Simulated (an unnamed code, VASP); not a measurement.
## PtSe2: VASP beside the unnamed code

One calculation is typed for both programs; each brings its own data sets. How far apart do they land? Of the first pair: The structure shown is the start of the unnamed-code relaxation below; VASP solves that cell, so the two are compared at the walk's first step.

Calculated with the unnamed code; plane waves, with VASP 6.6.1 beside it; r2SCAN with D3(BJ).

## Step 1: Set-up

Symmetry: P-3m1, No. 164, trigonal system. The conventional cell has a = 3.600 Å, b = 3.600 Å, c = 5.080 Å, α = 90.00°, β = 90.00°, γ = 120.00°. Se has 3 Pt at 2.45 Å nearest. Nearest to Pt lie 6 Se at 2.45 Å. Farther neighbours and most contacts between anions are not listed.

## Step 2: unnamed code: relaxation, r2SCAN with D3(BJ)

The unnamed code runs on its default PAW (the set named soft_2) files.

The two programs are compared at the cell with which this relaxation starts, whose forces are those of its first step.

Contents of input.yaml:

```yaml
crystal:
  lattice:
    - [3.6, 0.0, 0.0]
    - [-1.8, 3.1176914536, 0.0]
    - [0.0, 0.0, 5.08]
  atoms:
    - { symbol: Se, position: [0.3333333333, 0.6666666667, 0.0] }
    - { symbol: Pt, position: [0.0, 0.0, 0.2559055118] }
    - { symbol: Se, position: [0.6666666667, 0.3333333333, 0.5118110236] }
kpoints:
  mp_grid: { grid: [8, 8, 6] }
scf:
  occupations: { method: fixed }
  max_iter: 120
hamiltonian:
  xc: r2scan
  dispersion: d3bj
output: {}
relax:
  f_tol: 0.01
  max_steps: 40
  cell: { fix: [a, b, angles] }
```

The run is started by

```sh
dft run input.yaml --threads 4 --pin off --max-ram 8192MiB --backend cpu --events-out ev --progress --plain --runs-dir out
```

Numbers of over 12 decimals in the logs are rounded to 6 here.

Log:

```text
Warning: the engine holds no damping parameters fitted to this dispersion correction and functional, so the run takes those fitted to r2scan beside the three-body term, which d3bj leaves out (hamiltonian.dispersion, under Limitations)
Engine: dft, aarch64-unknown-linux-gnu
Pseudopotentials: kind: paw
Pseudopotential: Se, paw, valence charge 16, recommended cutoff 500 eV (meta_gga), Se.paw
Pseudopotential: Pt, paw, valence charge 18, recommended cutoff 500 eV (meta_gga), Pt.paw
Functional definition: r2SCAN
  parameter k0 = 0.174
  parameter k1 = 0.065
  parameter a1 = 4.9479
  exchange = r2scan_x(k0 = k0, k1 = k1, a1 = a1)
  correlation = r2scan_c
Crystal: 3 atoms, lattice volume = 57.016 Å³
Basis set: ecut = 500 eV, 1459 PW (Γ), exchange–correlation on 108×108×160 points (64 copies of the dense FFT grid, shifted against one another)
Bands: 30, of which v1, the nominal top of the filled ones, is band 25 counted from 1 (24 counted from 0)
Symmetry: 12 space group operations
Space group: P-3m1 (ITA 164), of the structure as read, at distance tolerance 3.8e-5 Å
k-points: 50 of 384
Non-local potential: Se, projectors of the file, l = 0: 2, l = 1: 2, l = 2: 3, l = 3: 1
Non-local potential: Pt, projectors of the file, l = 0: 3, l = 1: 2, l = 2: 2, l = 3: 1
PAW form: soft (Blöchl's): semilocal exchange-correlation on the pseudo side does not see the compensation charge
PAW frozen core: Se, regenerated for the run's functional (the file was generated under x = pbe(κ = 0.804, μ = 0.219515), c = pbe(β = 0.066725))
PAW frozen core: Pt, regenerated for the run's functional (the file was generated under x = pbe(κ = 0.804, μ = 0.219515), c = pbe(β = 0.066725))
PAW one-centre angular grid: Se, 590 points (default); XC on 160 Gauss nodes
PAW one-centre angular grid: Pt, 590 points (default); XC on 160 Gauss nodes
Initial density: superposition of atomic densities (neutral atoms: chi_scale 0, normalization atom), corrected by the library's trained network
Initial wavefunctions: pseudopotential atomic-orbital guess
Functional: x = r2scan, c = r2scan; τ floored in thin density (d = 2e-4 eV/Å³)
SCF iter   1: F=—  HF=-23494.795128 eV  |F-HF|=—  |Δ(HF+E_count)|=         —  Δρ=7.24e-3  dr2=1.35e-2  dr2_τ=6.32e-2  ethr=1.77e-3  ⟨swp⟩=4.3  Hψ=5033  notcnv=0  defer=150
preconditioner: auto → Resta (q_TF=auto, 2.669 Å⁻¹)  ε∞=5.2  [insulator: Δε(μ)=0.007 eV  Ē_g=11.213 eV  n_scr=22 (ndim 8)  ℏωp=23.1 eV  f_vac=0.024  ε∞_Penn≈5.2]
SCF iter   2: F=—  HF=-23494.837069 eV  |F-HF|=—  |Δ(HF+E_count)|=   4.19e-2  Δρ=4.71e-3  dr2=5.97e-3  dr2_τ=3.62e-4  ethr=2.70e-5  ⟨swp⟩=2.0  Hψ=3066  notcnv=0  defer=150
SCF iter   3: F=—  HF=-23494.838058 eV  |F-HF|=—  |Δ(HF+E_count)|=   9.90e-4  Δρ=1.23e-3  dr2=7.71e-4  dr2_τ=6.56e-5  ethr=1.19e-5  ⟨swp⟩=2.1  Hψ=1706  notcnv=0  defer=150
SCF iter   4: F=—  HF=-23494.838127 eV  |F-HF|=—  |Δ(HF+E_count)|=   6.90e-5  Δρ=3.21e-4  dr2=5.37e-5  dr2_τ=1.14e-5  ethr=1.54e-6  ⟨swp⟩=2.0  Hψ=2099  notcnv=0  defer=150
SCF iter   5: F=—  HF=-23494.838140 eV  |F-HF|=—  |Δ(HF+E_count)|=   1.28e-5  Δρ=1.64e-4  dr2=1.61e-5  dr2_τ=2.13e-6  ethr=1.07e-7  ⟨swp⟩=2.9  Hψ=2585  notcnv=0  defer=82
SCF iter   6: F=—  HF=-23494.838139 eV  |F-HF|=—  |Δ(HF+E_count)|=   1.07e-6  Δρ=3.22e-5  dr2=5.85e-7  dr2_τ=4.62e-8  ethr=3.21e-8  ⟨swp⟩=2.9  Hψ=2498  notcnv=0  defer=116
SCF iter   7: F=-23494.838139 eV  HF=-23494.838139 eV  |F-HF|=1.26e-8  |Δ(HF+E_count)|=   2.53e-7  Δρ=8.89e-6  dr2=3.48e-8  dr2_τ=3.22e-9  ethr=2.00e-10  ⟨swp⟩=4.3  Hψ=5469  notcnv=0
SCF 1 converged in 7 iterations: F = -23494.838139 eV  dr2 = 3.48e-8
  greatest PAW one-centre occupation: 1.000 electrons in one spin orbital (limit 2), on the Pt atom at site 1 (counted from 0), in its partial waves of l = 0
relax step   1: F+E_penalty+E_count = -23494.83813917 eV  Δ(F+E_penalty+E_count) = +0.000e0 eV  max|allowed force component| = 7.059e-1 eV/Å  Δτ_max = 0.0000 Å  P = +12.678 GPa  Ω = 57.016 Å³  fix = [a, b, alpha, beta, gamma]  reactions: a +14.738, b +14.738 GPa  (7 SCF iters, dr2 threshold 1.00e-7 eV, accepted)
[...]
relax step   3: F+E_penalty+E_count = -23494.94633062 eV  Δ(F+E_penalty+E_count) = -3.588e-2 eV  max|allowed force component| = 5.910e-2 eV/Å  Δτ_max = 0.0853 Å  P = +4.851 GPa  Ω = 62.581 Å³  energy of the carried Pulay correction = -8.705e-4 eV  fix = [a, b, alpha, beta, gamma]  reactions: a +6.817, b +6.817 GPa  (8 SCF iters, dr2 threshold 3.00e-7 eV, accepted)
[...]
relax step   4: F+E_penalty+E_count = -23494.94836936 eV  Δ(F+E_penalty+E_count) = -2.039e-3 eV  max|allowed force component| = 2.677e-2 eV/Å  Δτ_max = 0.0129 Å  P = +4.240 GPa  Ω = 63.438 Å³  energy of the carried Pulay correction = -9.974e-4 eV  fix = [a, b, alpha, beta, gamma]  reactions: a +6.183, b +6.183 GPa  (6 SCF iters, dr2 threshold 3.00e-7 eV, accepted)
[...]
relax step   5: F+E_penalty+E_count = -23494.94863020 eV  Δ(F+E_penalty+E_count) = -2.608e-4 eV  max|allowed force component| = 7.236e-4 eV/Å  Δτ_max = 0.0048 Å  P = +3.916 GPa  Ω = 63.820 Å³  energy of the carried Pulay correction = -1.054e-3 eV  fix = [a, b, alpha, beta, gamma]  reactions: a +5.859, b +5.859 GPa  (5 SCF iters, dr2 threshold 3.00e-7 eV, accepted)
[...]
relax step   6: F+E_penalty+E_count = -23494.95021005 eV  Δ(F+E_penalty+E_count) = -1.580e-3 eV  max|allowed force component| = 7.564e-4 eV/Å  Δτ_max = 0.0000 Å  P = +3.922 GPa  Ω = 63.820 Å³  fix = [a, b, alpha, beta, gamma]  reactions: a +5.859, b +5.859 GPa  stress off target by 4.88e-2 GPa on what of the cell is left free  SCF on the basis re-selected at this cell (its energy is not comparable with the rows above)  (7 SCF iters)
basis re-selected at this cell: Δ(F+E_penalty+E_count) = -1.580e-3 eV, ΔP = +0.007 GPa vs the last step (what re-selecting the basis moved, of the pressure what is left beyond the Pulay correction that the steps carried, after the strain that the cell walked since its last selection, with what the two solves' SCF thresholds leave and, on support functions, any second-order correction that the steps lacked; it is no measure of the basis error at this ecutwfc). The dense FFT grid was sized anew with the basis: this SCF ran on 27×27×45 points, the steps before it on 27×27×40, so part of this shift can come from that change (see relax.cell in the input reference). [rest of the remark cut]
SCF converged after 7 iterations
Free energy (F): -23494.950210 eV
Harris-Foulkes:  -23494.950210 eV  (|F-HF|=1.46e-11)
Internal energy: -23494.950210 eV  (E = F + TS)
E sigma→0 (E₀):  -23494.950210 eV
Fermi energy:    11.837726 eV
--- Per-component energies (eV) ---
  E_band       = -1046.192632
  E_kinetic    = 876.711010
  E_local      = -7353.755072  (includes V_loc(G=0)·N_el)
  E_nonlocal   = -988.226637
  E_hartree    = 3411.823731
  E_xc         = -447.783115
  E_vxc        = -550.737108  (∫ρ·V_xc dr)
  E_paw        = -13330.808630  (= ΣΔE_a)
  E_vpaw       = 114.097682  (= ΣTr[D̂ρ^β])
  E_aug_tail   = -0.000270  (compensation charges beyond the density's cutoff)
  E_vtau       = 32.070217  (kinetic-family band-sum trace: ∫τ·v_τ [+ j·A + Jᵃ·Aᵃ] dr)
  E_ewald      = -5658.513041
  E_disp       = -0.637151  (pairwise vdW)
  E_core_change = -3.761035  (= ΣΔE_core)
  E_smearing   = -0.000000  (= −TS)
  E_closure    = -0.000000  (closes the sum)
  Σ components = -23494.950210   (vs F -23494.950210, Δ=0.00e0)
--- Forces (eV/Å), atoms counted from 1 ---
  atom   1  Se    -0.00000000     0.00000000     0.00075640
  atom   2  Pt     0.00000000    -0.00000000     0.00000000
  atom   3  Se     0.00000000    -0.00000000    -0.00075640
  max |Σ_I F_I| component: 1.08e-19 eV/Å
--- Stress (GPa, compression-positive) ---
        5.859237      -0.000000       0.000000
       -0.000000       5.859237      -0.000000
        0.000000      -0.000000       0.048843
  P = ⅓ Tr σ = 3.9224 GPa (39.224 kbar)
--- Relaxed structure (5 steps of the walk, 5 accepted, 1 SCFs on fresh bases) ---
  F+E_penalty+E_count = -23494.95021005 eV   max|allowed force component| = 7.564e-4 eV/Å   (the final SCF, on the basis selected at the relaxed cell)
  cell:  # Å, volume = 63.8201 Å³
    - [3.600000, 0, 0]
    - [-1.800000, 3.117691, 0]
    - [0, 0, 5.686197]
  atoms:
    - { symbol: Se, position: [0.333333, 0.666667, 0.015191] }
    - { symbol: Pt, position: [0, 0, 0.2559055118] }
    - { symbol: Se, position: [0.666667, 0.333333, 0.496620] }
```

Elapsed: 14 s, on 4 threads of Arm Neoverse V2, shared host; peak memory 0.58 GiB.

## Step 3: VASP: single point, r2SCAN with D3(BJ), start cell, pair 1

The same cell, functional and mesh now go to VASP, with its own data sets.

Lines of VASP's logs that name or quote its potential files are left out.

Contents of INCAR:

```
SYSTEM = PtSe2
PREC = Accurate
ENCUT = 440
EDIFF = 1E-06
NELM = 120
ISMEAR = 0
SIGMA = 0.01
LREAL = .FALSE.
ALGO = Normal
METAGGA = R2SCAN
IVDW = 12
VDW_S6 = 1
VDW_S8 = 0.78981345
VDW_A1 = 0.49484001
VDW_A2 = 5.73083694
LASPH = .TRUE.
NBANDS = 17
LORBIT = 11
LWAVE = .FALSE.
LCHARG = .FALSE.
ISIF = 2
GGA_COMPAT = .FALSE.
EFERMI = MIDGAP
LMIXTAU = .TRUE.
KPAR = 2
```

Contents of POSCAR:

```
PtSe2
1.0
    3.6000000000      0.0000000000      0.0000000000
   -1.8000000000      3.1176910000      0.0000000000
    0.0000000000      0.0000000000      5.0800000000
Se Pt
2 1
Direct
    0.3333333868      0.6666667736      0.0000000000
    0.6666666132      0.3333332264      0.5118110236
    0.0000000000      0.0000000000      0.2559055118
```

Contents of KPOINTS:

```
Automatic mesh
0
Gamma
8 8 6
0 0 0
```

Potentials, in the order of the species: Se and Pt (PBE family, release 64).

The run is started by

```sh
mpirun -np 2 vasp_std
```

Log:

```text
[banner, memory and clock lines left out]
running    2 mpi-ranks, on    1 nodes
 distrk:  each k-point on    1 cores,    2 groups
 distr:  one band on    1 cores,    1 groups

 POSCAR found type information on POSCAR SePt
 POSCAR found :  2 types and       3 ions
|                                                                             |
|               ----> ADVICE to this user running VASP <----                  |
|                                                                             |
|     You enforced a specific xc type in the INCAR file but a different       |
|     [... a line on the potential file left out ...]
|     I HOPE YOU KNOW WHAT YOU ARE DOING!                                     |
|                                                                             |

 LDA part: xc-table for (None), standard interpolation
 POSCAR, INCAR and KPOINTS ok, starting setup
 FFT: planning ... GRIDC
 FFT: planning ... GRID_SOFT
 FFT: planning ... GRID
 WAVECAR not read
 entering main loop
       N       E                     dE             d eps       ncg     rms          rms(c)
DAV:   1     0.293964805661E+02    0.29396E+02   -0.96826E+03  1700   0.104E+03
DAV:   2    -0.830946267544E+02   -0.11249E+03   -0.10979E+03  2148   0.210E+02
DAV:   3    -0.871062851909E+02   -0.40117E+01   -0.39929E+01  2058   0.414E+01
DAV:   4    -0.871305182451E+02   -0.24233E-01   -0.24228E-01  2221   0.353E+00
DAV:   5    -0.871307721049E+02   -0.25386E-03   -0.25385E-03  2096   0.344E-01    0.154E+01
DAV:   6    -0.818695441648E+02    0.52612E+01   -0.69185E+00  1793   0.259E+01    0.103E+01
DAV:   7    -0.811752188764E+02    0.69433E+00   -0.14257E+00  1708   0.119E+01    0.485E+00
DAV:   8    -0.811461009648E+02    0.29118E-01   -0.11818E-01  1956   0.262E+00    0.115E+00
DAV:   9    -0.811938518614E+02   -0.47751E-01   -0.62381E-02  1770   0.224E+00    0.193E-01
DAV:  10    -0.811987290097E+02   -0.48771E-02   -0.76185E-03  1900   0.672E-01    0.157E-01
DAV:  11    -0.811989333741E+02   -0.20436E-03   -0.98678E-04  2068   0.269E-01    0.110E-01
DAV:  12    -0.811988665717E+02    0.66802E-04   -0.11919E-03  1741   0.288E-01    0.587E-02
DAV:  13    -0.811993858566E+02   -0.51928E-03   -0.18944E-04  1765   0.139E-01    0.217E-02
DAV:  14    -0.811993984202E+02   -0.12564E-04   -0.58214E-05  1835   0.486E-02    0.158E-02
DAV:  15    -0.811994377247E+02   -0.39305E-04   -0.15823E-05  1743   0.388E-02    0.413E-03
DAV:  16    -0.811994371617E+02    0.56297E-06   -0.75452E-07  1031   0.844E-03
   1 F= -.81916804E+02 E0= -.81916776E+02  d E =-.554024E-04
```

[end of part 1 of 2]

[Lines on the potential files, build, host, timing and source positions are cut from VASP's logs without a mark.]

[Logs are printed without paths, hosts, clocks, repeated set-up lines and the standing remarks that a program may print on its own settings, such as how far it seeks lower states.]

[Hosts, paths, dates, database ids (printed as entryN), source tags and the programs' standing remarks are cut or masked in the printed files.]

[VASP runs that did not converge can be left out without a line of their own.]
